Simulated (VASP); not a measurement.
# KTaO3 (perovskite prototype) (Pm-3m) in VASP: notebook

Runs on KTaO3 (perovskite prototype). Level: PBEsol. Tasks: single point, relaxation of cell and atoms.

All numbers are computed with VASP 6.6.1; they aren't measurements. Logs are shortened: lines on timing, memory, paths and dates and some standing lists are left out, and cuts for length are marked.

## 1. The cell of the first run

The structure is cubic, space group Pm-3m (No. 221). The conventional cell has a = 3.985 Å, b = 3.985 Å, c = 3.985 Å, α = 90.00°, β = 90.00°, γ = 90.00°. K (site symmetry m-3m) has 12 O at 2.82 Å and 8 Ta at 3.45 Å within 3.7 Å. Ta (site symmetry m-3m) has 6 O at 1.99 Å within 2.6 Å. O (site symmetry 4/mmm) has 2 Ta at 1.99 Å within 2.6 Å.

## 2. Single point, PBEsol, collinear spin, ferromagnetic start

File INCAR:

```
SYSTEM = KTaO3
PREC = Accurate ; ENCUT = 520
EDIFF = 1E-6 ; ISMEAR = -1
SIGMA = 0.05 ; LREAL = .False.
LASPH = .True. ; NELM = 150
ALGO = Normal ; ISIF = 2
LWAVE = .False. ; LCHARG = .False.
ISPIN = 2 ; MAGMOM = 0 1 0 0 0
LORBIT = 11 ; LMAXMIX = 4
GGA = PS ; NBANDS = 31
```

File KPOINTS:

```
regular mesh
0
Gamma
  6 6 6
  0 0 0
```

File POSCAR:

```
KTaO3
1.0
    3.9854349362      0.0000000000      0.0000000000
    0.0000000000      3.9854349362      0.0000000000
    0.0000000000      0.0000000000      3.9854349362
K Ta O
1 1 3
Direct
    0.5000000000      0.5000000000      0.5000000000
    0.0000000000      0.0000000000      0.0000000000
    0.5000000000      0.0000000000      0.0000000000
    0.0000000000      0.5000000000      0.0000000000
    0.0000000000      0.0000000000      0.5000000000
```

Potentials or basis: VASP PAW PBE potentials, release 64 (K_sv, Ta_pv, O).

The run is started by

```console
> cat potpaw_PBE.64/K_sv/POTCAR potpaw_PBE.64/Ta_pv/POTCAR potpaw_PBE.64/O/POTCAR > POTCAR
> mpirun -np 1 vasp_std > vasp.out
```

OUTCAR:

```text
SYSTEM = KTaO3
   PREC = Accurate
   ENCUT = 520
   EDIFF = 1E-6
   ISMEAR = -1
   LREAL = .False.
   LASPH = .True.
   NELM = 150
   ISIF = 2
   ISPIN = 2
   LORBIT = 11
   GGA = PS

 ion  position               nearest neighbor table
   1  0.500  0.500  0.500-   3 2.82   4 2.82   5 2.82   3 2.82   4 2.82   3 2.82   5 2.82   3 2.82
                             4 2.82   5 2.82   4 2.82   5 2.82   2 3.45   2 3.45   2 3.45   2 3.45
   2  0.000  0.000  0.000-   3 1.99   4 1.99   5 1.99   5 1.99   4 1.99   3 1.99   1 3.45   1 3.45
                             1 3.45   1 3.45   1 3.45   1 3.45   1 3.45   1 3.45
   3  0.500  0.000  0.000-   2 1.99   2 1.99   1 2.82   1 2.82   1 2.82   1 2.82
   4  0.000  0.500  0.000-   2 1.99   2 1.99   1 2.82   1 2.82   1 2.82   1 2.82
   5  0.000  0.000  0.500-   2 1.99   2 1.99   1 2.82   1 2.82   1 2.82   1 2.82

  LATTYP: Found a simple cubic cell.
 ALAT       =     3.9854349362

  Lattice vectors:

 A1 = (   3.9854349362,   0.0000000000,   0.0000000000)
 A2 = (   0.0000000000,   3.9854349362,   0.0000000000)
 A3 = (   0.0000000000,   0.0000000000,   3.9854349362)

Analysis of symmetry for initial positions (statically):
=====================================================================
 Subroutine PRICEL returns:
 Original cell was already a primitive cell.

 Routine SETGRP: Setting up the symmetry group for a
 simple cubic supercell.

 Subroutine GETGRP returns: Found 48 space group operations
 (whereof 48 operations were pure point group operations)
 out of a pool of 48 trial point group operations.

The static configuration has the point symmetry O_h .

Analysis of symmetry for dynamics (positions and initial velocities):
=====================================================================
 Subroutine PRICEL returns:
 Original cell was already a primitive cell.

 Routine SETGRP: Setting up the symmetry group for a
 simple cubic supercell.

 Subroutine GETGRP returns: Found 48 space group operations
 (whereof 48 operations were pure point group operations)
 out of a pool of 48 trial point group operations.

The dynamic configuration has the point symmetry O_h .

Analysis of structural, dynamic, and magnetic symmetry:
=====================================================================
 Subroutine PRICEL returns:
 Original cell was already a primitive cell.

 Routine SETGRP: Setting up the symmetry group for a
 simple cubic supercell.

 Subroutine GETGRP returns: Found 48 space group operations
 (whereof 48 operations were pure point group operations)
 out of a pool of 48 trial point group operations.

The overall configuration has the point symmetry O_h .

 Subroutine INISYM returns: Found 48 space group operations
 (whereof 48 operations are pure point group operations),
 and found     1 'primitive' translations

----------------------------------------------------------------------------------------

                                     Primitive cell

  volume of cell :      63.3034

  direct lattice vectors                    reciprocal lattice vectors
     3.985434936  0.000000000  0.000000000     0.250913643  0.000000000  0.000000000
     0.000000000  3.985434936  0.000000000     0.000000000  0.250913643  0.000000000
     0.000000000  0.000000000  3.985434936     0.000000000  0.000000000  0.250913643

  length of vectors
     3.985434936  3.985434936  3.985434936     0.250913643  0.250913643  0.250913643

  position of ions in fractional coordinates (direct lattice)
     0.500000000  0.500000000  0.500000000
     0.000000000  0.000000000  0.000000000
     0.500000000  0.000000000  0.000000000
     0.000000000  0.500000000  0.000000000
     0.000000000  0.000000000  0.500000000

  ion indices of the primitive-cell ions
   primitive index   ion index
                 1           1
                 2           2
                 3           3
                 4           4
                 5           5

----------------------------------------------------------------------------------------

 KPOINTS: regular mesh

Automatic generation of k-mesh.
 Grid dimensions read from file:
 generate k-points for:    6    6    6

 Generating k-lattice:

  Cartesian coordinates                     Fractional coordinates (reciprocal lattice)
     0.041818941  0.000000000  0.000000000     0.166666667  0.000000000  0.000000000
     0.000000000  0.041818941  0.000000000     0.000000000  0.166666667  0.000000000
     0.000000000  0.000000000  0.041818941     0.000000000  0.000000000  0.166666667

  Length of vectors
     0.041818941  0.041818941  0.041818941

  Shift w.r.t. Gamma in fractional coordinates (k-lattice)
     0.000000000  0.000000000  0.000000000

 Subroutine IBZKPT returns following result:
 ===========================================

 Found     20 irreducible k-points:

 Following reciprocal coordinates:
            Coordinates               Weight
  0.000000  0.000000  0.000000      1.000000
  0.166667  0.000000  0.000000      6.000000
  0.333333  0.000000  0.000000      6.000000
  0.500000  0.000000  0.000000      3.000000
  0.166667  0.166667  0.000000     12.000000
  0.333333  0.166667  0.000000     24.000000
[... 12 lines left out ...]
  0.500000  0.500000  0.333333      6.000000
  0.500000  0.500000  0.500000      1.000000
   k-points           NKPTS =     20   k-points in BZ     NKDIM =     20   number of bands    NBANDS=     31
   number of dos      NEDOS =    301   number of ions     NIONS =      5
   total plane-waves  NPLWV =  27000
   dimension x,y,z NGX =    30 NGY =   30 NGZ =   30
   dimension x,y,z NGXF=    60 NGYF=   60 NGZF=   60
   ions per type =               1   1   3
   NGX,Y,Z   is equivalent  to a cutoff of  12.51, 12.51, 12.51 a.u.
   NGXF,Y,Z  is equivalent  to a cutoff of  25.03, 25.03, 25.03 a.u.
 SYSTEM =  KTaO3
   PREC   = accura    normal or accurate (medium, high low for compatibility)
   ISTART =      0    job   : 0-new  1-cont  2-samecut
   ICHARG =      2    charge: 1-file 2-atom 10-const
   ISPIN  =      2    spin polarized calculation?
   LNONCOLLINEAR =      F non collinear calculations
   LSORBIT =      F    spin-orbit coupling
   LASPH  =      T    aspherical Exc in radial PAW
   ENCUT  =  520.0 eV  38.22 Ry    6.18 a.u.   7.41  7.41  7.41*2*pi/ulx,y,z
   NELM   =    150;   NELMIN=  2; NELMDL= -5     # of ELM steps
   EDIFF  = 0.1E-05   stopping-criterion for ELM
   LREAL  =      F    real-space projection
   EDIFFG = 0.1E-04   stopping-criterion for IOM
   NSW    =      0    number of steps for IOM
   IBRION =     -1    ionic relax: 0-MD 1-quasi-New 2-CG
   NFREE  =      0    steps in history (QN), initial steepest desc. (CG)
   ISIF   =      2    stress and relaxation
   ISYM   =      2    0-nonsym 1-usesym 2-fastsym
   POTIM  = 0.5000    time-step for ionic-motion
   TEBEG  =    0.0;   TEEND  =   0.0 temperature during run
   PSTRESS=    0.0 pullay stress
   NELECT =      38.0000    total number of electrons
   NUPDOWN=      -1.0000    fix difference up-down
   EMIN   =  10.00;   EMAX   =-10.00  energy-range for DOS
   EFERMI =   0.00;   METHOD = LEGACY
   ISMEAR =    -1;   SIGMA  =   0.05  broadening in eV -4-tet -1-fermi 0-gaus
   EFERMI_NEDOS =   21; number of points for ismear=-14 and -15
   IALGO  =     38    algorithm
   IMIX   =      4    mixing-type and parameters
     AMIX     =   0.40;   BMIX     =  1.00
     AMIX_MAG =   1.60;   BMIX_MAG =  1.00
  volume/ion in A,a.u.               =      12.66        85.44
  Fermi-wavevector in a.u.,A,eV,Ry     =   1.381000  2.609711 25.948496  1.907161
  Thomas-Fermi vector in A             =   2.505825
   LORBIT       =     11    0 simple, 1 ext, 2 COOP (PROOUT), +10 PAW based schemes
   GGA     = PS    functional components
   LHFCALC =     F    Hartree Fock is set to
   AEXX    =    0.0000 exact exchange contribution
   IVDW    =     0    specifies the selected vdW correction
   LEPSILON=     F    determine dielectric tensor
   LRPA    =     F    only Hartree local field effects (RPA)
 spin polarized calculation
  energy-cutoff  :      520.00
  volume of cell :       63.30
 maximum number of plane-waves:      1743
 NGX is ok and might be reduce to    30
   NGX = 15   NGY = 15   NGZ = 15

 number of electron      37.9999976 magnetization      -0.0000284

 number of electron      37.9999976 magnetization       0.0000049

 Free energy of the ion-electron system (eV)
  ---------------------------------------------------
  ext. energy  EPLUGINS =         0.00000000
  ---------------------------------------------------
  free energy    TOTEN  =       -42.91947471 eV

  energy without entropy =      -42.91947471  energy(sigma->0) =      -42.91947471

 E-fermi :   2.7496     XC(G=0): -11.1508

 val. band max:        1.6780100911   @ k =   0.5000   0.5000   0.5000
 cond. band min:       3.7662726493   @ k =   0.0000   0.0000   0.0000
 fundamental gap:      2.0882625582
 Fermi energy:         2.7495673105

 spin component 1

 k-point     1 :       0.0000    0.0000    0.0000
  band No.  band energies     occupation
      1     -32.3778      1.00000
      2     -32.3778      1.00000
      3     -32.3778      1.00000
      4     -25.4387      1.00000
      5     -15.8152      1.00000
      6     -15.0875      1.00000
[... 23 lines left out ...]
     30      12.8838      0.00000
     31      15.3451      0.00000

 k-point     2 :       0.1667    0.0000    0.0000
  band No.  band energies     occupation
      1     -32.4011      1.00000
      2     -32.3769      1.00000
      3     -32.3769      1.00000
      4     -25.4312      1.00000
      5     -15.7454      1.00000
      6     -15.0811      1.00000
[... 23 lines left out ...]
     30      12.9532      0.00000
     31      15.3776      0.00000

 k-point     3 :       0.3333    0.0000    0.0000
  band No.  band energies     occupation
      1     -32.4471      1.00000
      2     -32.3751      1.00000
      3     -32.3751      1.00000
      4     -25.4162      1.00000
      5     -15.7051      1.00000
      6     -15.0692      1.00000
[... 567 lines left out ...]
     30      14.4291      0.00000
     31      15.6480      0.00000

 k-point    20 :       0.5000    0.5000    0.5000
  band No.  band energies     occupation
      1     -32.4610      1.00000
      2     -32.4610      1.00000
      3     -32.4610      1.00000
      4     -25.3770      1.00000
      5     -14.1352      1.00000
      6     -14.1352      1.00000
[... 23 lines left out ...]
     30      14.4372      0.00000
     31      15.5582      0.00000
 Fermi energy:         2.7495673105

 spin component 2

 k-point     1 :       0.0000    0.0000    0.0000
  band No.  band energies     occupation
      1     -32.3778      1.00000
      2     -32.3778      1.00000
      3     -32.3778      1.00000
      4     -25.4387      1.00000
      5     -15.8152      1.00000
      6     -15.0875      1.00000
[... 23 lines left out ...]
     30      12.8838      0.00000
     31      15.3450      0.00000

 k-point     2 :       0.1667    0.0000    0.0000
  band No.  band energies     occupation
      1     -32.4011      1.00000
      2     -32.3769      1.00000
      3     -32.3769      1.00000
      4     -25.4312      1.00000
      5     -15.7454      1.00000
      6     -15.0811      1.00000
[... 23 lines left out ...]
     30      12.9532      0.00000
     31      15.3774      0.00000

 k-point     3 :       0.3333    0.0000    0.0000
  band No.  band energies     occupation
      1     -32.4472      1.00000
      2     -32.3751      1.00000
      3     -32.3751      1.00000
      4     -25.4162      1.00000
      5     -15.7051      1.00000
      6     -15.0692      1.00000
[... 567 lines left out ...]
     30      14.4291      0.00000
     31      15.6479      0.00000

 k-point    20 :       0.5000    0.5000    0.5000
  band No.  band energies     occupation
      1     -32.4611      1.00000
      2     -32.4611      1.00000
      3     -32.4611      1.00000
      4     -25.3771      1.00000
      5     -14.1352      1.00000
      6     -14.1352      1.00000
[... 23 lines left out ...]
     30      14.4371      0.00000
     31      15.5582      0.00000

------------------------ aborting loop because EDIFF is reached ----------------------------------------

  FORCE on cell =-STRESS in cart. coord.  units (eV):
  Direction    XX          YY          ZZ          XY          YZ          ZX
  --------------------------------------------------------------------------------------
  -------------------------------------------------------------------------------------
  Total        0.2875068      0.2875068      0.2875068      0.0000000     -0.0000000      0.0000000
  in kB        7.2766510      7.2766510      7.2766510      0.0000000     -0.0000000      0.0000000
  external PRESSURE =       7.2766510 kB  Pullay stress =       0.0000000 kB

 VOLUME and BASIS-vectors are now :
 -----------------------------------------------------------------------------
  energy-cutoff  :      520.00
  volume of cell :       63.30
      direct lattice vectors                 reciprocal lattice vectors
     3.985434936  0.000000000  0.000000000     0.250913643  0.000000000  0.000000000
     0.000000000  3.985434936  0.000000000     0.000000000  0.250913643  0.000000000
     0.000000000  0.000000000  3.985434936     0.000000000  0.000000000  0.250913643

 POSITION                                       TOTAL-FORCE (eV/Angst)
 -----------------------------------------------------------------------------------
      1.99272      1.99272      1.99272         0.000000      0.000000      0.000000
      0.00000      0.00000      0.00000         0.000000      0.000000      0.000000
      1.99272      0.00000      0.00000         0.000000      0.000000      0.000000
      0.00000      1.99272      0.00000         0.000000      0.000000      0.000000
      0.00000      0.00000      1.99272         0.000000      0.000000      0.000000
 -----------------------------------------------------------------------------------
    total drift:                                0.000000     -0.000000      0.000000

  FREE ENERGIE OF THE ION-ELECTRON SYSTEM (eV)
  ---------------------------------------------------
  free  energy   TOTEN  =       -42.9194747100 eV

  energy  without entropy=      -42.9194747099  energy(sigma->0) =      -42.91947471

 total charge

# of ion       s       p       d       tot
------------------------------------------
    1        1.960   5.587   0.049   7.596
    2        0.349   6.362   2.076   8.788
    3        1.558   3.502   0.000   5.060
    4        1.558   3.502   0.000   5.060
    5        1.558   3.502   0.000   5.060
--------------------------------------------------
tot          6.983  22.455   2.126  31.564

 magnetization (x)

# of ion       s       p       d       tot
------------------------------------------
    1        0.000  -0.000  -0.000  -0.000
    2       -0.000   0.000  -0.000  -0.000
    3       -0.000   0.000   0.000   0.000
    4       -0.000   0.000   0.000   0.000
    5       -0.000   0.000   0.000   0.000
--------------------------------------------------
tot         -0.000   0.000  -0.000  -0.000
```

Wall time 46 s (1 thread of Intel Xeon 6975P-C (Granite Rapids), shared host); peak memory 0.22 GiB.

Results:

```yaml
Free_energy: -42.9195 eV
Pressure: 0.7 GPa
Band_gap_on_the_k_mesh: 2.09 eV, indirect (least direct gap 2.71 eV)
Net_moment: 0.00 μB per cell
Valence_electrons_inside_the_program's_atomic_spheres: K 7.60; Ta 8.79; O 5.06
```

Caveat: the PAW data sets were made with another functional, which shifts forces and pressure a little; spin-orbit coupling is left out, which moves the levels of the heavy elements. PBEsol gaps usually lie below the measured ones, often by a third to a half.

## 3. Relaxation of cell and atoms, PBEsol, collinear spin, ferromagnetic start

This run uses another cell than the first one, of 12.70 Å³/atom, 1.003 times its volume.

File INCAR:

```
PREC     = Accurate       # precision mode
ENCUT    = 600            # plane-wave cutoff, eV
EDIFF    = 1E-7           # SCF threshold, eV
ISMEAR   = -1             # smearing method
SIGMA    = 0.05           # smearing width, eV
LREAL    = F              # projectors in reciprocal space
LASPH    = T              # aspherical terms in the spheres
NELM     = 150            # most SCF steps
ALGO     = Normal         # electronic algorithm
ISIF     = 3              # what is computed and relaxed
LWAVE    = F              # write WAVECAR
LCHARG   = F              # write CHGCAR
ISPIN    = 2              # spin polarisation
MAGMOM   = 0 1 0 0 0      # initial moments
LORBIT   = 11             # projections on sites
LMAXMIX  = 4              # l up to which the mixer works
GGA      = PS             # functional
IBRION   = 2              # ionic algorithm
NSW      = 60             # ionic steps
EDIFFG   = -0.01          # ionic threshold
```

File KPOINTS:

```
Automatic mesh
0
Gamma
  6 6 6
```

POSCAR, as its differences from that of step 2:

```diff
@@ -2,5 +2,5 @@
 1.0
-    3.9854349362      0.0000000000      0.0000000000
-    0.0000000000      3.9854349362      0.0000000000
-    0.0000000000      0.0000000000      3.9854349362
+    3.9900000000      0.0000000000      0.0000000000
+    0.0000000000      3.9900000000      0.0000000000
+    0.0000000000      0.0000000000      3.9900000000
 K Ta O
```

Potentials or basis: VASP PAW PBE potentials, release 64 (K_sv, Ta_pv, O).

The run is started by

```console
> cat potpaw_PBE.64/K_sv/POTCAR potpaw_PBE.64/Ta_pv/POTCAR potpaw_PBE.64/O/POTCAR > POTCAR
> mpirun -np 1 vasp_std > vasp.out
```

Run time: 82 s. Hardware: 1 thread of Intel Xeon 6975P-C (Granite Rapids), shared host; peak memory 0.24 GiB.

Results (log left out):

```yaml
Free_energy: -42.9276 eV
Relaxed_volume: 12.70 Å³/atom
Relaxed_cell: a = 3.989 Å, b = 3.989 Å, c = 3.989 Å, α = 90.00°, β = 90.00°, γ = 90.00°
Space_group_after_relaxing_to_0.05_Å: Pm-3m (No. 221)
Energy_gained_by_relaxing: 0.0 meV/atom
Ionic_steps: 3
Pressure_after_relaxing: 0.0 GPa
Band_gap_on_the_k_mesh: 2.08 eV, indirect (least direct gap 2.71 eV)
Net_moment: 0.00 μB per cell
Valence_electrons_inside_the_program's_atomic_spheres: K 7.60; Ta 8.78; O 5.06
```

Final structure:
```
K Ta O
1.0
     3.98912    0.00000    0.00000
     0.00000    3.98912    0.00000
     0.00000    0.00000    3.98912
K Ta O
1 1 3
Direct
  0.50000 0.50000 0.50000
  0.00000 0.00000 0.00000
  0.50000 0.00000 0.00000
  0.00000 0.50000 0.00000
  0.00000 0.00000 0.50000
```

Levels at points of the mesh, in eV from the valence-band top:
Spin up:
| k point | band 16 | band 17 | band 18 | band 19 | band 20 | band 21 | band 22 | band 23 |
| --- | --- | --- | --- | --- | --- | --- | --- | --- |
| (0.00, 0.00, 0.00) | -1.07 | -0.62 | -0.62 | -0.62 | 2.08 | 2.08 | 2.08 | 6.44 |
| (0.50, 0.00, 0.00) | -2.18 | -1.55 | -0.85 | -0.85 | 2.25 | 4.98 | 4.98 | 6.79 |
| (0.50, 0.50, 0.00) | -1.66 | -1.45 | -1.45 | -0.04 | 5.02 | 5.02 | 6.31 | 7.63 |
| (0.50, 0.50, 0.50) | -3.94 | 0.00 | 0.00 | 0.00 | 6.45 | 6.45 | 6.45 | 8.80 |
Spin down:
```tsv
k point	band 15	band 16	band 17	band 18	band 19	band 20	band 21	band 22	band 23	band 24
(0.00, 0.00, 0.00)	-1.07	-1.07	-0.62	-0.62	-0.62	2.08	2.08	2.08	6.44	6.74
(0.50, 0.00, 0.00)	-2.35	-2.18	-1.55	-0.85	-0.85	2.25	4.98	4.98	6.79	8.38
(0.50, 0.50, 0.00)	-2.88	-1.66	-1.45	-1.45	-0.04	5.02	5.02	6.31	7.63	10.03
(0.50, 0.50, 0.50)	-3.94	-3.94	0.00	0.00	0.00	6.45	6.45	6.45	8.80	8.80
```

Caveat: the PAW data sets were made with another functional, which shifts forces and pressure a little; spin-orbit coupling is left out, which moves the levels of the heavy elements. A k mesh can miss the band edges.
